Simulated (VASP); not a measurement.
All values below come from PBE GGA, VASP's PBE PAW potentials (set 64) (plane waves; VASP).

A VASP calculation is set up with these files.

### POSCAR
```
TiSe2
3.540
  0.5000000000  -0.8660254237   0.0000000000
  0.5000000000   0.8660254237   0.0000000000
  0.0000000000   0.0000000000   1.6977401130
Ti Se
1 2
direct
  0.0000000000   0.0000000000   0.0000000000
  0.3333330000   0.6666670000   0.2550000000
  0.6666670000   0.3333330000   0.7450000000
```

**KPOINTS**
```
Automatic
0
Gamma
 9 9 5
```

INCAR:
```
# general
SYSTEM  = TiSe2
PREC    = Accurate
ENCUT   = 400
LREAL   = .FALSE.
LASPH   = .FALSE.

# electronic loop
EDIFF   = 1E-6
NELM    = 100
ALGO    = Normal
LMAXMIX = 4

# smearing
ISMEAR  = 1
SIGMA   = 0.1

# functional
GGA     = PE

# ions
ISIF    = 2

# output
LWAVE   = .FALSE.
LCHARG  = .FALSE.
```

POTCAR, in this order: Ti_sv Se (PBE.64 set). Program: vasp_std.

Output of the run:

### OSZICAR
```
       N       E                     dE             d eps       ncg     rms          rms(c)
DAV:   1     0.173197697385E+03    0.17320E+03   -0.10119E+04  1600   0.121E+03
DAV:   2    -0.566348248694E+01   -0.17886E+03   -0.17699E+03  1824   0.332E+02
DAV:   3    -0.208658290647E+02   -0.15202E+02   -0.14839E+02  2456   0.915E+01
DAV:   4    -0.212412772055E+02   -0.37545E+00   -0.37532E+00  1968   0.146E+01
DAV:   5    -0.212595578723E+02   -0.18281E-01   -0.18280E-01  2496   0.251E+00    0.125E+01
DAV:   6    -0.198620204108E+02    0.13975E+01   -0.47608E+01  2152   0.489E+01    0.116E+01
DAV:   7    -0.184925262007E+02    0.13695E+01   -0.30985E+01  2264   0.360E+01    0.502E+00
DAV:   8    -0.182298620261E+02    0.26266E+00   -0.43748E+00  1984   0.152E+01    0.220E+00
DAV:   9    -0.181712020992E+02    0.58660E-01   -0.49594E-01  1992   0.515E+00    0.451E-01
DAV:  10    -0.181724895733E+02   -0.12875E-02   -0.28834E-02  1992   0.130E+00    0.247E-01
DAV:  11    -0.181729873554E+02   -0.49778E-03   -0.24188E-02  2320   0.979E-01    0.222E-01
DAV:  12    -0.181720353889E+02    0.95197E-03   -0.56851E-03  2200   0.492E-01    0.455E-02
DAV:  13    -0.181720501989E+02   -0.14810E-04   -0.74257E-05  1736   0.717E-02    0.299E-02
DAV:  14    -0.181720329371E+02    0.17262E-04   -0.10392E-04  2448   0.632E-02    0.587E-03
DAV:  15    -0.181720334880E+02   -0.55090E-06   -0.23274E-06  1648   0.122E-02
   1 F= -.18172033E+02 E0= -.18171876E+02  d E =-.471251E-03
```

OUTCAR:
```
------------------------ aborting loop because EDIFF is reached ----------------------------------------
  FORCE on cell =-STRESS in cart. coord.  units (eV):
  Direction    XX          YY          ZZ          XY          YZ          ZX
  --------------------------------------------------------------------------------------
  Total        0.3115781      0.3115781      0.8136097      0.0000000      0.0000000     -0.0000000
  in kB        7.6536020      7.6536023     19.9855020      0.0000000      0.0000000     -0.0000000
  external PRESSURE =      11.7642354 kB  Pullay stress =       0.0000000 kB
  volume of cell :       65.22
      direct lattice vectors                 reciprocal lattice vectors
     1.770000000 -3.065730000  0.000000000     0.282485876 -0.163093293  0.000000000
     1.770000000  3.065730000  0.000000000     0.282485876  0.163093293  0.000000000
     0.000000000  0.000000000  6.010000000     0.000000000  0.000000000  0.166389351
  FREE ENERGIE OF THE ION-ELECTRON SYSTEM (eV)
  ---------------------------------------------------
  free  energy   TOTEN  =       -18.1720334880 eV

  energy  without entropy=      -18.1715622369  energy(sigma->0) =      -18.17187640
```
(Selected blocks of OUTCAR.)

The compound is TiSe2 in the 1T layered structure. The cell was not relaxed at this level. The run is one of a series of settings (LASPH = .FALSE. against the base run), some of them coarse on purpose.
